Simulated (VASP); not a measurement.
Energy against volume of Li2O (antifluorite). Computed with TPSS meta-GGA, VASP's PBE PAW potentials (set 64) (plane waves; VASP).

```csv
V (Å³/atom),E (eV/atom)
7.624,-6.03382
7.868,-6.04250
8.111,-6.04662
8.354,-6.04669
8.598,-6.04372
```

### Question
Fit a third-order Birch-Murnaghan equation of state.

### Answer

```yaml
volume_per_atom: 8.24 Å³/atom
bulk_modulus: 77.5 GPa
lattice_constant_a: 462.5 pm
```

The compound is Li2O in the antifluorite structure. It was relaxed first. At a fixed cutoff the plane-wave basis changes with volume, which puts small jumps into the energies. The fitted bulk modulus is therefore rough, and these five points don't settle its pressure derivative.
